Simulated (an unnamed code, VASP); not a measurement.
# Cross-check of TeWS between VASP and the unnamed code, part 2 of 3

One calculation is typed for both programs; each brings its own data sets. How far apart do they land? The cell is taken from a series of runs on this material, whose earlier steps may have relaxed, scaled, displaced or heated it; both programs get it as it stands.

VASP 6.6.1 and the unnamed code.

So far: The structure; the unnamed code: zone-centre phonons, PBEsol.

**3. VASP: zone-centre phonons, PBEsol**

Level of this step: PBEsol, no spin polarisation; plane waves and PAW (W, S, Te) (VASP).

The same cell, functional and mesh now go to VASP, with its own data sets.

Lines of VASP's logs that name or quote its potential files are left out.

INCAR reads:

```
SYSTEM = TeWS
PREC = Accurate
ENCUT = 600
EDIFF = 1E-08
NELM = 120
ISMEAR = 0
SIGMA = 0.01
LREAL = .FALSE.
ALGO = Normal
GGA = PS
NBANDS = 15
LASPH = .TRUE.
LORBIT = 11
LWAVE = .FALSE.
LCHARG = .FALSE.
ISIF = 2
IBRION = 8
GGA_COMPAT = .FALSE.
EFERMI = MIDGAP
NELMDL = -8
KPAR = 2
```

POSCAR reads:

```
TeWS
1.0
    3.4822537329      0.0000000000      0.0000000000
   -1.7411268664      3.0157201951      0.0000000000
    0.0000000000      0.0000000000     30.4000000000
W S Te
1 1 1
Direct
    0.3333333333      0.6666666667      0.3324583981
    0.6666666666      0.3333333334      0.3791109571
    0.6666666666      0.3333333334      0.2719832762
```

KPOINTS reads:

```
Automatic mesh
0
Gamma
9 9 1
0 0 0
```

PAW data sets: W, S and Te (PBE family, release 64).

Run with:

```
> mpirun -np 2 vasp_std
```

The program printed:

```text
[banner, memory and clock lines left out]
running    2 mpi-ranks, on    1 nodes
 distrk:  each k-point on    1 cores,    2 groups
 distr:  one band on    1 cores,    1 groups

 POSCAR found type information on POSCAR W S Te
 POSCAR found :  3 types and       3 ions
|                                                                             |
|               ----> ADVICE to this user running VASP <----                  |
|                                                                             |
|     You enforced a specific xc type in the INCAR file but a different       |
|     [... a line on the potential file left out ...]
|     I HOPE YOU KNOW WHAT YOU ARE DOING!                                     |
|                                                                             |

 LDA part: xc-table for (Slater+PW92), standard interpolation
 POSCAR, INCAR and KPOINTS ok, starting setup
 FFT: planning ... GRIDC
 FFT: planning ... GRID_SOFT
 FFT: planning ... GRID
 WAVECAR not read
 entering main loop
       N       E                     dE             d eps       ncg     rms          rms(c)
DAV:   1     0.132579000645E+03    0.13258E+03   -0.57941E+03   360   0.926E+02
DAV:   2    -0.473044915621E+01   -0.13731E+03   -0.12766E+03   599   0.148E+02
DAV:   3    -0.234788121032E+02   -0.18748E+02   -0.18515E+02   500   0.688E+01
DAV:   4    -0.239908500171E+02   -0.51204E+00   -0.50772E+00   488   0.145E+01
DAV:   5    -0.240042475295E+02   -0.13398E-01   -0.13380E-01   497   0.230E+00
DAV:   6    -0.240047207419E+02   -0.47321E-03   -0.47320E-03   543   0.395E-01
DAV:   7    -0.240047236173E+02   -0.28755E-05   -0.28750E-05   532   0.302E-02
DAV:   8    -0.240047236955E+02   -0.78127E-07   -0.78066E-07   551   0.432E-03    0.215E+01
DAV:   9    -0.229816013171E+02    0.10231E+01   -0.29976E+00   568   0.123E+01    0.942E+00
DAV:  10    -0.228706175382E+02    0.11098E+00   -0.10380E+00   472   0.801E+00    0.498E+00
DAV:  11    -0.227812509496E+02    0.89367E-01   -0.18351E-01   444   0.365E+00    0.951E-01
DAV:  12    -0.227809262208E+02    0.32473E-03   -0.28326E-02   500   0.108E+00    0.494E-01
DAV:  13    -0.227803059451E+02    0.62028E-03   -0.27041E-03   507   0.377E-01    0.330E-01
DAV:  14    -0.227799455615E+02    0.36038E-03   -0.13516E-03   493   0.287E-01    0.810E-02
[...]
DAV:  27    -0.227803102886E+02   -0.16470E-05   -0.22475E-08   434   0.564E-04    0.869E-04
DAV:  28    -0.227803111412E+02   -0.85252E-06   -0.93411E-09   424   0.373E-04    0.210E-04
DAV:  29    -0.227803114613E+02   -0.32013E-06   -0.18263E-09   384   0.220E-04    0.250E-04
DAV:  30    -0.227803117370E+02   -0.27567E-06   -0.18692E-09   392   0.181E-04    0.109E-04
DAV:  31    -0.227803118074E+02   -0.70389E-07    0.53253E-10   397   0.772E-05    0.344E-05
DAV:  32    -0.227803118539E+02   -0.46549E-07    0.68314E-10   369   0.606E-05    0.553E-05
DAV:  33    -0.227803118659E+02   -0.12019E-07    0.95712E-10   376   0.435E-05    0.261E-05
DAV:  34    -0.227803118688E+02   -0.29245E-08    0.10195E-09   355   0.183E-05
   1 F= -.22780312E+02 E0= -.22780312E+02  d E =0.000000E+00
 Linear response reoptimize wavefunctions to high precision
DAV:   1    -0.227803118704E+02   -0.15136E-08    0.10381E-09   369   0.108E-05
DAV:   2    -0.227803118703E+02    0.13642E-10    0.10444E-09   390   0.477E-06
DAV:   3    -0.227803118703E+02    0.27285E-10    0.10399E-09   334   0.244E-06
 Linear response DOF=           6
 Linear response progress:
  Degree of freedom:   1/  6
       N       E                     dE             d eps       ncg     rms          rms(c)
RMM:   1    -0.117072129854E+00   -0.11707E+00   -0.10211E-01  2162   0.176E+00
RMM:   2    -0.113115282802E+00    0.39568E-02   -0.32270E-03  1897   0.346E-01    0.163E-01
RMM:   3    -0.112724245839E+00    0.39104E-03   -0.23398E-04  1950   0.873E-02    0.972E-02
RMM:   4    -0.112644588284E+00    0.79658E-04   -0.27774E-04  1912   0.101E-01    0.115E-02
RMM:   5    -0.112673198518E+00   -0.28610E-04   -0.51566E-06  2139   0.146E-02    0.367E-03
RMM:   6    -0.112681049733E+00   -0.78512E-05   -0.19140E-06  2130   0.342E-03    0.752E-04
RMM:   7    -0.112677667251E+00    0.33825E-05    0.14699E-07  2203   0.922E-04    0.324E-04
RMM:   8    -0.112676472472E+00    0.11948E-05    0.82878E-08  2211   0.329E-04    0.120E-04
RMM:   9    -0.112676334768E+00    0.13770E-06   -0.19633E-07  2242   0.116E-04    0.460E-05
RMM:  10    -0.112676322246E+00    0.12522E-07   -0.13442E-07  2237   0.507E-05    0.102E-05
RMM:  11    -0.112676340335E+00   -0.18089E-07   -0.91269E-09  2336   0.171E-05    0.555E-06
RMM:  12    -0.112676359745E+00   -0.19410E-07    0.12052E-08  2187   0.979E-06    0.155E-06
RMM:  13    -0.112676369616E+00   -0.98715E-08    0.68052E-09  2304   0.532E-06    0.613E-07
 first order change of Fermi-energy  -0.41366E-03
 force on displaced ion       1 direction 1 : -15.877  -0.002   0.000
 Linear response progress:
  Degree of freedom:   2/  6
       N       E                     dE             d eps       ncg     rms          rms(c)
RMM:   1    -0.153591601161E+00   -0.15359E+00   -0.12010E-01   661   0.187E+00
RMM:   2    -0.146273075807E+00    0.73185E-02   -0.49652E-03   559   0.409E-01    0.171E-01
RMM:   3    -0.145644344446E+00    0.62873E-03   -0.47378E-04   611   0.120E-01    0.104E-01
[...]
Linear response progress:
  Degree of freedom:   3/  6
       N       E                     dE             d eps       ncg     rms          rms(c)
RMM:   1    -0.989697961846E-01   -0.98970E-01    0.28342E-02  3011   0.209E+00
RMM:   2    -0.973325211100E-01    0.16373E-02   -0.30335E-03  1951   0.395E-01    0.138E-01
RMM:   3    -0.974926195491E-01   -0.16010E-03   -0.14365E-04  2006   0.792E-02    0.778E-02
RMM:   4    -0.977309812414E-01   -0.23836E-03   -0.62472E-05  2039   0.431E-02    0.158E-02
RMM:   5    -0.976971962603E-01    0.33785E-04   -0.20861E-06  2176   0.100E-02    0.599E-03
RMM:   6    -0.976718806334E-01    0.25316E-04   -0.17713E-06  2131   0.387E-03    0.251E-03
RMM:   7    -0.976804226709E-01   -0.85420E-05   -0.11764E-07  2073   0.137E-03    0.653E-04
RMM:   8    -0.976796579990E-01    0.76467E-06    0.18925E-07  2217   0.395E-04    0.107E-04
RMM:   9    -0.976791111449E-01    0.54685E-06    0.27123E-08  2232   0.997E-05    0.529E-05
RMM:  10    -0.976789035220E-01    0.20762E-06   -0.60067E-08  2184   0.563E-05    0.166E-05
RMM:  11    -0.976790522773E-01   -0.14876E-06   -0.60510E-08  2252   0.260E-05    0.778E-06
RMM:  12    -0.976790496640E-01    0.26133E-08    0.30010E-08  2180   0.146E-05    0.320E-06
 first order change of Fermi-energy   0.20061E-03
 force on displaced ion       2 direction 1 :  -8.525  -0.000  -0.000
 Linear response progress:
  Degree of freedom:   4/  6
       N       E                     dE             d eps       ncg     rms          rms(c)
RMM:   1    -0.147296923154E+00   -0.14730E+00    0.33190E-02   837   0.208E+00
RMM:   2    -0.145192134439E+00    0.21048E-02   -0.31543E-03   570   0.385E-01    0.272E-01
RMM:   3    -0.145083033810E+00    0.10910E-03   -0.39432E-04   602   0.120E-01    0.203E-01
RMM:   4    -0.145192255282E+00   -0.10922E-03   -0.27093E-04   594   0.736E-02    0.525E-02
RMM:   5    -0.145148793276E+00    0.43462E-04   -0.11682E-04   584   0.545E-02    0.122E-02
RMM:   6    -0.145150644550E+00   -0.18513E-05   -0.38022E-06   609   0.116E-02    0.402E-03
RMM:   7    -0.145150423316E+00    0.22123E-06   -0.42302E-07   631   0.336E-03    0.169E-03
RMM:   8    -0.145152525472E+00   -0.21022E-05   -0.15952E-08   620   0.704E-04    0.119E-03
RMM:   9    -0.145157698273E+00   -0.51728E-05   -0.23099E-08   599   0.711E-04    0.219E-04
RMM:  10    -0.145158807073E+00   -0.11088E-05    0.35012E-09   630   0.235E-04    0.259E-04
RMM:  11    -0.145160788525E+00   -0.19815E-05    0.98450E-09   630   0.353E-04    0.144E-04
RMM:  12    -0.145162893585E+00   -0.21051E-05    0.38969E-07   666   0.423E-04    0.157E-04
RMM:  13    -0.145163466880E+00   -0.57330E-06    0.32672E-07   680   0.156E-04    0.564E-05
RMM:  14    -0.145163605663E+00   -0.13878E-06    0.38407E-07   672   0.119E-04    0.182E-05
RMM:  15    -0.145163566004E+00    0.39659E-07    0.19618E-07   697   0.770E-05    0.274E-05
RMM:  16    -0.145163635163E+00   -0.69159E-07    0.53936E-08   680   0.366E-05    0.758E-06
RMM:  17    -0.145163664328E+00   -0.29165E-07    0.95908E-08   690   0.346E-05    0.388E-06
RMM:  18    -0.145163680074E+00   -0.15746E-07    0.84425E-08   632   0.166E-05    0.300E-06
RMM:  19    -0.145163684089E+00   -0.40158E-08    0.27143E-08   615   0.142E-05    0.295E-06
 first order change of Fermi-energy  -0.79129E+00
 force on displaced ion       2 direction 3 :   0.000  -0.000 -14.417
 Linear response progress:
  Degree of freedom:   5/  6
       N       E                     dE             d eps       ncg     rms          rms(c)
RMM:   1    -0.373965751215E-01   -0.37397E-01    0.14579E-02  2944   0.989E-01
RMM:   2    -0.368682663485E-01    0.52831E-03   -0.12398E-03  2021   0.244E-01    0.720E-02
RMM:   3    -0.368715405458E-01   -0.32742E-05   -0.78629E-05  1984   0.492E-02    0.434E-02
RMM:   4    -0.368745591565E-01   -0.30186E-05   -0.30317E-05  2080   0.219E-02    0.120E-02
RMM:   5    -0.368707424071E-01    0.38167E-05   -0.63770E-06  2181   0.603E-03    0.303E-03
RMM:   6    -0.368575553116E-01    0.13187E-04   -0.58019E-07  2070   0.290E-03    0.603E-04
RMM:   7    -0.368576813809E-01   -0.12607E-06   -0.26461E-07  2218   0.436E-04    0.536E-04
RMM:   8    -0.368577036560E-01   -0.22275E-07   -0.17452E-07  2185   0.190E-04    0.696E-05
RMM:   9    -0.368575542008E-01    0.14946E-06    0.32347E-09  2268   0.479E-05    0.167E-05
RMM:  10    -0.368575064428E-01    0.47758E-07   -0.28001E-08  2245   0.166E-05    0.716E-06
RMM:  11    -0.368574956144E-01    0.10828E-07   -0.89095E-09  2315   0.666E-06    0.378E-06
RMM:  12    -0.368574936867E-01    0.19277E-08    0.57145E-09  1959   0.419E-06    0.147E-06
 first order change of Fermi-energy   0.93317E-04
 force on displaced ion       3 direction 1 :  -6.912  -0.000  -0.001
 Linear response progress:
  Degree of freedom:   6/  6
       N       E                     dE             d eps       ncg     rms          rms(c)
RMM:   1    -0.882092430155E-01   -0.88209E-01    0.42231E-02   848   0.108E+00
RMM:   2    -0.871921095353E-01    0.10171E-02   -0.20330E-03   586   0.283E-01    0.206E-01
RMM:   3    -0.869896664067E-01    0.20244E-03   -0.42072E-04   587   0.120E-01    0.174E-01
RMM:   4    -0.869583231105E-01    0.31343E-04   -0.15908E-04   609   0.568E-02    0.753E-02
RMM:   5    -0.869567958246E-01    0.15273E-05   -0.57497E-05   591   0.441E-02    0.150E-02
RMM:   6    -0.869591030029E-01   -0.23072E-05   -0.35203E-06   622   0.114E-02    0.825E-03
RMM:   7    -0.869640664734E-01   -0.49635E-05   -0.15622E-06   604   0.649E-03    0.316E-03
RMM:   8    -0.869662676490E-01   -0.22012E-05   -0.10398E-07   601   0.181E-03    0.129E-03
RMM:   9    -0.869690952132E-01   -0.28276E-05   -0.51173E-08   611   0.991E-04    0.533E-04
RMM:  10    -0.869718686253E-01   -0.27734E-05   -0.11084E-08   624   0.484E-04    0.324E-04
RMM:  11    -0.869757686916E-01   -0.39001E-05   -0.23538E-08   670   0.678E-04    0.129E-04
RMM:  12    -0.869775278913E-01   -0.17592E-05   -0.79265E-08   687   0.412E-04    0.985E-05
RMM:  13    -0.869783712448E-01   -0.84335E-06    0.19284E-07   682   0.321E-04    0.533E-05
RMM:  14    -0.869784154318E-01   -0.44187E-07    0.73511E-08   697   0.171E-04    0.217E-05
RMM:  15    -0.869784460370E-01   -0.30605E-07    0.33904E-08   695   0.111E-04    0.165E-05
RMM:  16    -0.869784482611E-01   -0.22241E-08   -0.66104E-08   703   0.742E-05    0.102E-05
 first order change of Fermi-energy  -0.13005E+01
 force on displaced ion       3 direction 3 :  -0.000  -0.000 -13.815
 Linear response finished
```

(Continued in part 3 of 3.)

[Lines on the potential files, build, host, timing and source positions are cut from VASP's logs without a mark.]

[Logs are printed without paths, hosts, clocks, repeated set-up lines and the standing remarks that a program may print on its own settings, such as how far it seeks lower states.]

[Hosts, paths, dates, database ids (printed as entryN), source tags and the programs' standing remarks are cut or masked in the printed files.]

[VASP runs that did not converge can be left out without a line of their own.]
